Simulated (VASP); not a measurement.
# SnCl2 (Cm) in VASP: settings compared

SnCl2 is run at these levels: PBE, r2SCAN; tasks: single point.

All numbers are computed with VASP 6.6.1; they aren't measurements. Logs are shortened: lines on timing, memory, paths and dates and some standing lists are left out, and cuts for length are marked.

### Step 1. The cell of the first run

It takes space group Cm (No. 8, monoclinic). Conventional cell: a = 6.942 Å, b = 4.053 Å, c = 6.659 Å, α = 90.00°, β = 110.33°, γ = 90.00°. Sn (site symmetry m) has 6 Cl at 2.85 to 2.89 Å within 3.8 Å. Cl (site symmetry m) has 3 Sn at 2.85 to 2.89 Å and 4 Cl at 3.39 to 3.69 Å within 3.8 Å. Cl (site symmetry m) has 3 Sn at 2.86 to 2.89 Å and 4 Cl at 3.39 to 3.69 Å within 3.8 Å.

### Step 2. Single point, PBE (uniaxial x strain +1.1%)

File INCAR:

```
SYSTEM = SnCl2
PREC = Accurate
ENCUT = 520
EDIFF = 1E-6
ISMEAR = -1
SIGMA = 0.02
LREAL = .FALSE.
LASPH = .TRUE.
NELM = 100
ALGO = Normal
ISIF = 2
LWAVE = .FALSE.
LCHARG = .TRUE.
GGA = PE
LELF = .TRUE.
LVHAR = .TRUE.
NBANDS = 21
```

File KPOINTS:

```
Automatic mesh
0
G
  8 8 8
  0 0 0
```

File POSCAR:

```
SnCl2
1.0
    2.0263785792      1.1569721303      6.2438454031
   -2.0263785792      1.1569721303      6.2438454031
    0.0000000000     -2.3139442607      6.2438454031
Sn Cl
1 2
Direct
    0.0016648411      0.0016648411     -0.0030650294
    0.4229898644      0.4229898644      0.4251111811
    0.2420119611      0.2420119611      0.2446205149
```

Potentials or basis: VASP PAW PBE potentials, release 64 (Sn_d, Cl).

The run is started by

```sh
$ cat potpaw_PBE.64/Sn_d/POTCAR potpaw_PBE.64/Cl/POTCAR > POTCAR
$ mpirun -np 1 vasp_std > vasp.out
```

OUTCAR:

```text
SYSTEM = SnCl2
   PREC = Accurate
   ENCUT = 520
   EDIFF = 1E-6
   ISMEAR = -1
   LREAL = .FALSE.
   LASPH = .TRUE.
   NELM = 100
   ISIF = 2
   GGA = PE

 ion  position               nearest neighbor table
   1  0.002  0.002  0.997-   2 2.85   3 2.86   2 2.89   2 2.89   3 2.89   3 2.89
   2  0.423  0.423  0.425-   1 2.85   1 2.89   1 2.89
   3  0.242  0.242  0.245-   1 2.86   1 2.89   1 2.89

  LATTYP: Found a base centered monoclinic cell.
 ALAT       =     6.9418327820
 B/A-ratio  =     0.5838165922
 C/A-ratio  =     0.9592314724
 COS(beta)  =    -0.3475004136

  Lattice vectors:

 A1 = (   2.0263785792,   3.4709163910,   0.0000000000)
 A2 = (  -2.0263785792,   3.4709163910,   0.0000000000)
 A3 = (   0.0000000000,  -2.3139442607,   6.2438454031)

Analysis of symmetry for initial positions (statically):
=====================================================================
 Subroutine PRICEL returns:
 Original cell was already a primitive cell.

 Routine SETGRP: Setting up the symmetry group for a
 base centered monoclinic supercell.

 Subroutine GETGRP returns: Found  2 space group operations
 (whereof  2 operations were pure point group operations)
 out of a pool of  4 trial point group operations.

The static configuration has the point symmetry C_1h.

Analysis of symmetry for dynamics (positions and initial velocities):
=====================================================================
 Subroutine PRICEL returns:
 Original cell was already a primitive cell.

 Routine SETGRP: Setting up the symmetry group for a
 base centered monoclinic supercell.

 Subroutine GETGRP returns: Found  2 space group operations
 (whereof  2 operations were pure point group operations)
 out of a pool of  4 trial point group operations.

The dynamic configuration has the point symmetry C_1h.

 Subroutine INISYM returns: Found  2 space group operations
 (whereof  2 operations are pure point group operations),
 and found     1 'primitive' translations

----------------------------------------------------------------------------------------

                                     Primitive cell

  volume of cell :      87.8308

  direct lattice vectors                    reciprocal lattice vectors
     2.026378579  1.156972130  6.243845403     0.246745601  0.144054176  0.053385904
    -2.026378579  1.156972130  6.243845403    -0.246745601  0.144054176  0.053385904
     0.000000000 -2.313944261  6.243845403     0.000000000 -0.288108352  0.053385904

  length of vectors
     6.665613256  6.665613256  6.658824480     0.290663124  0.290663124  0.293012759

  position of ions in fractional coordinates (direct lattice)
     0.001664841  0.001664841  0.996934971
     0.422989864  0.422989864  0.425111181
     0.242011961  0.242011961  0.244620515

  ion indices of the primitive-cell ions
   primitive index   ion index
                 1           1
                 2           2
                 3           3

----------------------------------------------------------------------------------------

 KPOINTS: Automatic mesh

Automatic generation of k-mesh.
 Grid dimensions read from file:
 generate k-points for:    8    8    8

 Generating k-lattice:

  Cartesian coordinates                     Fractional coordinates (reciprocal lattice)
     0.030843200  0.018006772  0.006673238     0.125000000  0.000000000  0.000000000
    -0.030843200  0.018006772  0.006673238     0.000000000  0.125000000  0.000000000
     0.000000000 -0.036013544  0.006673238     0.000000000  0.000000000  0.125000000

  Length of vectors
     0.036332891  0.036332891  0.036626595

  Shift w.r.t. Gamma in fractional coordinates (k-lattice)
     0.000000000  0.000000000  0.000000000

 Subroutine IBZKPT returns following result:
 ===========================================

 Found    150 irreducible k-points:

 Following reciprocal coordinates:
            Coordinates               Weight
  0.000000  0.000000  0.000000      1.000000
  0.125000 -0.000000  0.000000      4.000000
  0.250000 -0.000000  0.000000      4.000000
  0.375000 -0.000000 -0.000000      4.000000
  0.500000 -0.000000  0.000000      2.000000
  0.125000  0.125000  0.000000      2.000000
[... 16 lines left out ...]
  0.125000 -0.000000  0.125000      4.000000
  0.250000 -0.000000  0.125000      4.000000
 [... further k-points ...]
   k-points           NKPTS =    150   k-points in BZ     NKDIM =    150   number of bands    NBANDS=     21
   number of dos      NEDOS =    301   number of ions     NIONS =      3
   total plane-waves  NPLWV = 125000
   dimension x,y,z NGX =    50 NGY =   50 NGZ =   50
   dimension x,y,z NGXF=   100 NGYF=  100 NGZF=  100
   ions per type =               1   2
   NGX,Y,Z   is equivalent  to a cutoff of  12.47, 12.47, 12.48 a.u.
   NGXF,Y,Z  is equivalent  to a cutoff of  24.94, 24.94, 24.97 a.u.
 SYSTEM =  SnCl2
   PREC   = accura    normal or accurate (medium, high low for compatibility)
   ISTART =      0    job   : 0-new  1-cont  2-samecut
   ICHARG =      2    charge: 1-file 2-atom 10-const
   ISPIN  =      1    spin polarized calculation?
   LNONCOLLINEAR =      F non collinear calculations
   LSORBIT =      F    spin-orbit coupling
   LASPH  =      T    aspherical Exc in radial PAW
   ENCUT  =  520.0 eV  38.22 Ry    6.18 a.u.  12.39 12.39 12.38*2*pi/ulx,y,z
   NELM   =    100;   NELMIN=  2; NELMDL= -5     # of ELM steps
   EDIFF  = 0.1E-05   stopping-criterion for ELM
   LREAL  =      F    real-space projection
   EDIFFG = 0.1E-04   stopping-criterion for IOM
   NSW    =      0    number of steps for IOM
   IBRION =     -1    ionic relax: 0-MD 1-quasi-New 2-CG
   NFREE  =      0    steps in history (QN), initial steepest desc. (CG)
   ISIF   =      2    stress and relaxation
   ISYM   =      2    0-nonsym 1-usesym 2-fastsym
   POTIM  = 0.5000    time-step for ionic-motion
   TEBEG  =    0.0;   TEEND  =   0.0 temperature during run
   PSTRESS=    0.0 pullay stress
   NELECT =      28.0000    total number of electrons
   NUPDOWN=      -1.0000    fix difference up-down
   EMIN   =  10.00;   EMAX   =-10.00  energy-range for DOS
   EFERMI =   0.00;   METHOD = LEGACY
   ISMEAR =    -1;   SIGMA  =   0.02  broadening in eV -4-tet -1-fermi 0-gaus
   EFERMI_NEDOS =   21; number of points for ismear=-14 and -15
   IALGO  =     38    algorithm
   IMIX   =      4    mixing-type and parameters
     AMIX     =   0.40;   BMIX     =  1.00
     AMIX_MAG =   1.60;   BMIX_MAG =  1.00
  volume/ion in A,a.u.               =      29.28       197.57
  Fermi-wavevector in a.u.,A,eV,Ry     =   1.118352  2.113379 17.016961  1.250711
  Thomas-Fermi vector in A             =   2.254982
   LORBIT       =      0    0 simple, 1 ext, 2 COOP (PROOUT), +10 PAW based schemes
   GGA     = PE    functional components
   LHFCALC =     F    Hartree Fock is set to
   AEXX    =    0.0000 exact exchange contribution
   IVDW    =     0    specifies the selected vdW correction
   LEPSILON=     F    determine dielectric tensor
   LRPA    =     F    only Hartree local field effects (RPA)
 non-spin polarized calculation
  energy-cutoff  :      520.00
  volume of cell :       87.83
 maximum number of plane-waves:      2392
 NGX is ok and might be reduce to    50
   NGX = 25   NGY = 25   NGZ = 25

 number of electron      28.0000001 magnetization

 Free energy of the ion-electron system (eV)
  ---------------------------------------------------
  ext. energy  EPLUGINS =         0.00000000
  ---------------------------------------------------
  free energy    TOTEN  =       -10.11689724 eV

  energy without entropy =      -10.11689724  energy(sigma->0) =      -10.11689724

 E-fermi :   2.3970     XC(G=0):  -8.3527

 val. band max:        1.9098495974   @ k =  -0.2500   0.2500   0.0000
 cond. band min:       4.4426578627   @ k =   0.5000  -0.0000   0.0000
 fundamental gap:      2.5328082653
 Fermi energy:         2.3970048556

 k-point     1 :       0.0000    0.0000    0.0000
  band No.  band energies     occupation
      1     -18.7289      2.00000
      2     -18.7277      2.00000
      3     -18.6941      2.00000
      4     -18.6858      2.00000
      5     -18.6818      2.00000
      6     -12.4982      2.00000
[... 13 lines left out ...]
     20      11.7663      0.00000
     21      11.8662      0.00000

 k-point     2 :       0.1250   -0.0000    0.0000
  band No.  band energies     occupation
      1     -18.7296      2.00000
      2     -18.7244      2.00000
      3     -18.6922      2.00000
      4     -18.6886      2.00000
      5     -18.6828      2.00000
      6     -12.4427      2.00000
[... 13 lines left out ...]
     20      11.3566      0.00000
     21      11.8012      0.00000

 k-point     3 :       0.2500   -0.0000    0.0000
  band No.  band energies     occupation
      1     -18.7324      2.00000
      2     -18.7158      2.00000
      3     -18.6962      2.00000
      4     -18.6870      2.00000
      5     -18.6844      2.00000
      6     -12.3017      2.00000
[... 13 lines left out ...]
     20      11.3848      0.00000
     21      12.3860      0.00000

 k-point     4 :       0.3750   -0.0000   -0.0000
  band No.  band energies     occupation
      1     -18.7356      2.00000
      2     -18.7072      2.00000
      3     -18.7040      2.00000
      4     -18.6858      2.00000
      5     -18.6815      2.00000
      6     -12.1487      2.00000
[... 13 lines left out ...]
     20      11.5672      0.00000
     21      12.3921      0.00000

 k-point     5 :       0.5000   -0.0000    0.0000
  band No.  band energies     occupation
      1     -18.7370      2.00000
      2     -18.7073      2.00000
      3     -18.7036      2.00000
      4     -18.6863      2.00000
      5     -18.6791      2.00000
      6     -12.0808      2.00000
[... 13 lines left out ...]
     20      11.5994      0.00000
     21      12.4278      0.00000

 k-point     6 :       0.1250    0.1250    0.0000
  band No.  band energies     occupation
      1     -18.7291      2.00000
      2     -18.7250      2.00000
      3     -18.6918      2.00000
      4     -18.6864      2.00000
      5     -18.6853      2.00000
      6     -12.4350      2.00000
[... 13 lines left out ...]
     20      11.5120      0.00000
     21      11.8582      0.00000

 k-point     7 :       0.2500    0.1250    0.0000
  band No.  band energies     occupation
      1     -18.7305      2.00000
      2     -18.7197      2.00000
      3     -18.6924      2.00000
      4     -18.6879      2.00000
      5     -18.6860      2.00000
      6     -12.3301      2.00000
[... 13 lines left out ...]
     20      11.1667      0.00000
     21      11.6168      0.00000
[... 291 lines left out ...]
      1     -18.7272      2.00000
      2     -18.7103      2.00000
      3     -18.7046      2.00000
      4     -18.6926      2.00000
      5     -18.6783      2.00000
      6     -11.9899      2.00000
[... 13 lines left out ...]
     20      11.4997      0.00000
     21      11.9984      0.00000

 k-point    21 :       0.5000    0.5000    0.0000
  band No.  band energies     occupation
      1     -18.7383      2.00000
      2     -18.7054      2.00000
      3     -18.7025      2.00000
      4     -18.6896      2.00000
      5     -18.6774      2.00000
      6     -12.0061      2.00000
[... 13 lines left out ...]
     20      11.3958      0.00000
     21      13.0387      0.00000

 k-point    22 :       0.0000    0.0000    0.1250
  band No.  band energies     occupation
      1     -18.7291      2.00000
      2     -18.7250      2.00000
      3     -18.6918      2.00000
      4     -18.6864      2.00000
      5     -18.6853      2.00000
      6     -12.4407      2.00000
[... 13 lines left out ...]
     20      11.3828      0.00000
     21      11.8066      0.00000

 k-point    23 :       0.1250   -0.0000    0.1250
  band No.  band energies     occupation
      1     -18.7296      2.00000
      2     -18.7244      2.00000
      3     -18.6922      2.00000
      4     -18.6886      2.00000
      5     -18.6828      2.00000
      6     -12.4366      2.00000
[... 13 lines left out ...]
     20      11.4870      0.00000
     21      11.8552      0.00000

 k-point    24 :       0.2500   -0.0000    0.1250
  band No.  band energies     occupation
      1     -18.7306      2.00000
      2     -18.7189      2.00000
      3     -18.6941      2.00000
      4     -18.6890      2.00000
      5     -18.6837      2.00000
      6     -12.3345      2.00000
[... 13 lines left out ...]
     20      11.2002      0.00000
     21      11.6539      0.00000

 [... further k-points ...]
[... 5 lines left out ...]
  --------------------------------------------------------------------------------------
  -------------------------------------------------------------------------------------
  Total        0.8059776      0.7680950      0.8077138      0.0000000     -0.0051593      0.0000000
  in kB       14.7023465     14.0113076     14.7340177      0.0000000     -0.0941141      0.0000000
  external PRESSURE =      14.4825573 kB  Pullay stress =       0.0000000 kB

 VOLUME and BASIS-vectors are now :
 -----------------------------------------------------------------------------
  energy-cutoff  :      520.00
  volume of cell :       87.83
      direct lattice vectors                 reciprocal lattice vectors
     2.026378579  1.156972130  6.243845403     0.246745601  0.144054176  0.053385904
    -2.026378579  1.156972130  6.243845403    -0.246745601  0.144054176  0.053385904
     0.000000000 -2.313944261  6.243845403     0.000000000 -0.288108352  0.053385904

 POSITION                                       TOTAL-FORCE (eV/Angst)
 -----------------------------------------------------------------------------------
      0.00000     -2.30300      6.24550         0.000000     -0.013609     -0.005758
      0.00000     -0.00491      7.93650         0.000000      0.007717      0.023828
      0.00000     -0.00604      4.54954         0.000000      0.005892     -0.018070
 -----------------------------------------------------------------------------------
    total drift:                                0.000000      0.000075      0.000010

  FREE ENERGIE OF THE ION-ELECTRON SYSTEM (eV)
  ---------------------------------------------------
  free  energy   TOTEN  =       -10.1168972439 eV

  energy  without entropy=      -10.1168972439  energy(sigma->0) =      -10.11689724
```

It took 6.5 min on 1 thread of AMD EPYC 9R45 (Zen 5), shared host; peak memory 0.48 GiB.

What came out:

* Free energy: -10.1169 eV
* Pressure: 1.4 GPa
* Largest force: 0.025 eV/Å
* Band gap on the k mesh: 2.53 eV (least direct gap 2.84 eV)

Forces on the atoms (eV/Å):
```
Sn   0.000 -0.014 -0.006
Cl   0.000  0.008  0.024
Cl   0.000  0.006 -0.018
```

Levels at points of the mesh, in eV from the valence-band top:
```tsv
k point	band 10	band 11	band 12	band 13	band 14	band 15	band 16	band 17	band 18	band 19
(0.00, 0.00, 0.00)	-1.82	-1.56	-1.56	-1.30	-1.18	3.43	4.42	4.56	8.15	9.12
(0.50, 0.00, 0.00)	-2.99	-2.38	-1.86	-1.31	-0.46	2.53	4.49	4.78	8.57	8.90
(0.50, 0.50, 0.00)	-3.09	-2.62	-1.60	-1.56	-0.26	2.82	4.45	4.47	7.91	8.85
(0.00, 0.00, 0.50)	-3.00	-2.41	-1.88	-1.31	-0.48	2.55	4.49	4.69	8.58	8.90
(0.50, 0.00, 0.50)	-3.08	-2.59	-1.59	-1.57	-0.24	2.79	4.47	4.54	7.93	8.87
(0.50, 0.50, 0.50)	-1.96	-1.95	-1.41	-1.41	-0.23	2.91	4.37	4.51	7.85	9.42
```

Caveat: the cell differs from its parent crystal (uniaxial x strain +1.1%); the cell is a generated 3R (MoS2) bulk structure, which needn't be the stable form of SnCl2; spin-orbit coupling is left out, which moves the levels of the heavy elements. A k mesh can miss the band edges.

(Part 1 of 2 ends here.)
